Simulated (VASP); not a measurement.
These are RPBE GGA, VASP's PBE PAW potentials (set 64) (plane waves; VASP 6.6.1) values and carry that method's errors.

VASP ran on this input.

### POSCAR
```
TiS2
1
    1.7279826150    -2.9929540689    -0.0000000000
    1.7279826150     2.9929540689     0.0000000000
    0.0000000000     0.0000000000     7.4841118630
Ti S
1 2
Direct
  1.0000000000   1.0000000000   0.0000000000
  0.3333330000   0.6666670000   0.1895939191
  0.6666670000   0.3333330000   0.8104060809
```

### INCAR
```
SYSTEM = TiS2
PREC = Accurate
ENCUT = 520
EDIFF = 1E-6
NELM = 100
ALGO = Normal
LREAL = .FALSE.
LASPH = .TRUE.
ISMEAR = 0
SIGMA = 0.05
GGA = RP
LMAXMIX = 4
LWAVE = .FALSE.
LCHARG = .FALSE.
IBRION = 2
ISIF = 3
NSW = 60
EDIFFG = -0.02
```

File KPOINTS:
```
Automatic mesh
0
Gamma
7 7 3
0 0 0
```

POTCAR, in this order: Ti_sv S (PBE.64 set). Program: vasp_std.

Output of the run:

**OSZICAR**
```
       N       E                     dE             d eps       ncg     rms          rms(c)
DAV:   1     0.214850059760E+03    0.21485E+03   -0.11503E+04   640   0.142E+03
DAV:   2     0.874521922992E-01   -0.21476E+03   -0.21249E+03   744   0.364E+02
DAV:   3    -0.223149930085E+02   -0.22402E+02   -0.22017E+02  1016   0.110E+02
DAV:   4    -0.230369789835E+02   -0.72199E+00   -0.72177E+00   840   0.209E+01
DAV:   5    -0.230698500110E+02   -0.32871E-01   -0.32870E-01  1032   0.359E+00    0.147E+01
DAV:   6    -0.200055563723E+02    0.30643E+01   -0.42662E+01   872   0.527E+01    0.121E+01
DAV:   7    -0.193149827633E+02    0.69057E+00   -0.22136E+01   904   0.335E+01    0.627E+00
DAV:   8    -0.191818538466E+02    0.13313E+00   -0.65200E+00   784   0.195E+01    0.415E+00
DAV:   9    -0.189862071887E+02    0.19565E+00   -0.15428E+00   840   0.952E+00    0.566E-01
DAV:  10    -0.189887430666E+02   -0.25359E-02   -0.30752E-02   712   0.150E+00    0.526E-01
DAV:  11    -0.189959760301E+02   -0.72330E-02   -0.42147E-02   880   0.126E+00    0.671E-01
DAV:  12    -0.189878398104E+02    0.81362E-02   -0.68960E-02   944   0.178E+00    0.133E-01
DAV:  13    -0.189877924064E+02    0.47404E-04   -0.19952E-03   800   0.352E-01    0.537E-02
DAV:  14    -0.189877685447E+02    0.23862E-04   -0.30845E-04   784   0.126E-01    0.646E-02
DAV:  15    -0.189876842934E+02    0.84251E-04   -0.42061E-04   928   0.147E-01    0.168E-02
DAV:  16    -0.189876842889E+02    0.45352E-08   -0.78213E-06   696   0.215E-02
   1 F= -.18987684E+02 E0= -.18987631E+02  d E =-.189877E+02
```

OUTCAR:
```
------------------------ aborting loop because EDIFF is reached ----------------------------------------
  FORCE on cell =-STRESS in cart. coord.  units (eV):
  Direction    XX          YY          ZZ          XY          YZ          ZX
  --------------------------------------------------------------------------------------
  Total        0.0583348      0.0583348     -0.0212180      0.0000000      0.0000000      0.0000000
  in kB        1.2073371      1.2073374     -0.4391434      0.0000000      0.0000000      0.0000000
  external PRESSURE =       0.6585104 kB  Pullay stress =       0.0000000 kB
  volume of cell :       77.41
      direct lattice vectors                 reciprocal lattice vectors
     1.727982615 -2.992954069  0.000000000     0.289354763 -0.167059029  0.000000000
     1.727982615  2.992954069  0.000000000     0.289354763  0.167059029  0.000000000
     0.000000000  0.000000000  7.484111863     0.000000000  0.000000000  0.133616389
  FREE ENERGIE OF THE ION-ELECTRON SYSTEM (eV)
  ---------------------------------------------------
  free  energy   TOTEN  =       -18.9876842889 eV

  energy  without entropy=      -18.9875782801  energy(sigma->0) =      -18.98763128

 reached required accuracy - stopping structural energy minimisation
```
(Selected blocks of OUTCAR.)

OUTCAR:
```
 val. band max:        2.5627149396   @ k =   0.0000   0.0000   0.0000

 cond. band min:       2.7407831645   @ k =   0.0000   0.4286   0.3333


 Fermi energy:         2.6493921611

 k-point     1 :       0.0000    0.0000    0.0000
  band No.  band energies     occupation
      1     -55.3684      2.00000
      2     -31.5125      2.00000
      3     -31.4608      2.00000
      4     -31.4608      2.00000
      5     -10.7689      2.00000
      6      -9.5741      2.00000
      7      -1.8822      2.00000
      8      -0.1453      2.00000
      9      -0.1453      2.00000
     10       1.4959      2.00000
     11       2.5627      1.98579
     12       2.5627      1.98578
     13       3.0349      0.00000
     14       3.0349      0.00000
     15       3.6246      0.00000
     16       6.0837      0.00000

 k-point     2 :       0.1429    0.0000    0.0000
  band No.  band energies     occupation
      1     -55.3666      2.00000
      2     -31.5086      2.00000
      3     -31.4811      2.00000
      4     -31.4654      2.00000
      5     -10.5524      2.00000
      6      -9.5098      2.00000
      7      -1.6312      2.00000
      8      -0.6416      2.00000
      9      -0.0722      2.00000
     10       1.1630      2.00000
     11       1.8039      2.00000
     12       1.8608      2.00000
     13       3.1801      0.00000
     14       3.6830      0.00000
     15       3.9525      0.00000
     16       5.5438      0.00000

 k-point     3 :       0.2857    0.0000    0.0000
  band No.  band energies     occupation
      1     -55.3626      2.00000
      2     -31.5265      2.00000
      3     -31.4997      2.00000
      4     -31.4759      2.00000
      5     -10.0030      2.00000
      6      -9.3611      2.00000
      7      -1.3594      2.00000
      8      -1.0542      2.00000
      9      -0.4883      2.00000
     10       0.0117      2.00000
     11       1.3046      2.00000
     12       1.5072      2.00000
     13       2.9509      0.00000
...
```

Without a dispersion term in the relaxation, distances and binding between the weakly bound layers, chains or molecules are unreliable, and so is what depends on them.

The compound is TiS2 in the 1T layered structure. It was relaxed first, which changed the volume by +35 %. The start is the result of an earlier pass.
